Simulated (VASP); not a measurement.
Data:

```xyz
2
Lattice="3.4968 0.0000 0.0000 0.0000 3.4968 0.0000 0.0000 0.0000 3.4968" Properties=species:S:1:pos:R:3 pbc="T T T"
Mn     0.0000     0.0000     0.0000
Sb     1.7484     1.7484     1.7484
```
Starting moments (μB, in the order of the record's atoms Mn Sb): 4.1 -0.2.

All values below come from r2SCAN meta-GGA, VASP's PBE PAW potentials (set 64) (plane waves; VASP). Run with 400 eV cut-off, 12×12×12 Γ-centred mesh, tetrahedra with Blöchl corrections, potentials Mn_pv Sb.

Question: Give the spin-up energies of bands 4 to 14 at the high-symmetry points, in eV from the Fermi level.

Answer: 
```csv
band,Γ,X,M,R
4,-12.54,-10.54,-9.19,-6.97
5,-4.42,-7.23,-4.78,-5.40
6,-4.42,-4.28,-4.78,-5.40
7,-3.46,-4.02,-4.36,-5.40
8,-3.46,-4.02,-3.72,-3.31
9,-3.46,-3.45,-3.72,-3.31
10,0.32,-3.14,-3.33,-0.22
11,0.32,3.17,-2.80,-0.22
12,0.32,3.17,-0.77,-0.22
13,2.62,5.32,3.54,0.82
14,5.72,6.57,8.46,0.82
```

Question: Give the spin-down energies of bands 4 to 14 at the high-symmetry points, in eV from the Fermi level.

Answer: 
| band | Γ | X | M | R |
|---|---|---|---|---|
| 4 | -12.84 | -10.99 | -9.47 | -7.45 |
| 5 | -0.06 | -6.90 | -4.96 | -4.24 |
| 6 | -0.06 | -0.63 | -4.96 | -4.24 |
| 7 | 0.03 | -0.63 | -1.21 | -4.24 |
| 8 | 0.03 | 0.49 | 0.86 | 1.54 |
| 9 | 0.03 | 1.48 | 0.86 | 1.54 |
| 10 | 1.43 | 2.22 | 1.85 | 1.54 |
| 11 | 1.43 | 4.35 | 2.26 | 2.29 |
| 12 | 1.43 | 4.35 | 2.75 | 2.29 |
| 13 | 4.39 | 6.37 | 3.01 | 3.29 |
| 14 | 7.00 | 6.42 | 9.40 | 3.29 |

It has no gap at this level: it comes out as a metal or semimetal.

The structure was generated: MnSb was put into the CsCl type type (Pm-3m), which need not be its known phase. It was relaxed first, which changed the volume by -9 %.
